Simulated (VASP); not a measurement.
A run of VASP 6.6.1 is set up as follows.

The input INCAR:

```
PREC = Accurate ; ENCUT = 520
EDIFF = 1E-6 ; ISMEAR = -1
SIGMA = 0.0636 ; LREAL = False
LASPH = True ; NELM = 100
ALGO = Fast ; ISIF = 2
LWAVE = False ; LCHARG = False
GGA = PE ; NBANDS = 45
```

The input KPOINTS:

```
Automatic mesh
0
Gamma
  4 3 3
  0 0 0.5
```

The input POSCAR:

```
ZrCd2
1.0
   -0.0068557000      5.3185979800      0.0110639600
    6.5573259700     -2.6677542800     -0.0072295000
    2.8392809400     -0.0162733400     -6.0412249300
Zr Cd
2 4
Direct
    0.8508530000      0.6434070000      0.5959290000
    0.1113650000      0.3543300000      0.3721140000
    0.1102700000      0.3120070000      0.8981780000
    0.8471250000      0.7091110000      0.1034810000
    0.5372890000      0.0323470000      0.7443700000
    0.4600420000      0.9701670000      0.2565550000
```

Potentials or basis: VASP PAW PBE potentials, release 64 (Zr_sv, Cd).

The run is started by

```console
$ cat potpaw_PBE.64/Zr_sv/POTCAR potpaw_PBE.64/Cd/POTCAR > POTCAR
$ mpirun -np 1 vasp_std > vasp.out
```

Q: Estimate the largest force.

A: 0.724 eV/Å.

Q: Estimate the band gap on the k mesh.

A: None (metal or under the smearing width).

Stress tensor (GPa, compression positive):
```
-11.04   0.64  -0.02
  0.64 -10.87  -0.37
 -0.02  -0.37  -9.22
```

Cost: the PBE single point behind this (6 atoms in its input) took 10 min on one MPI rank of AMD EPYC 7R43 (Zen 3). The host was shared, so the time is rough.
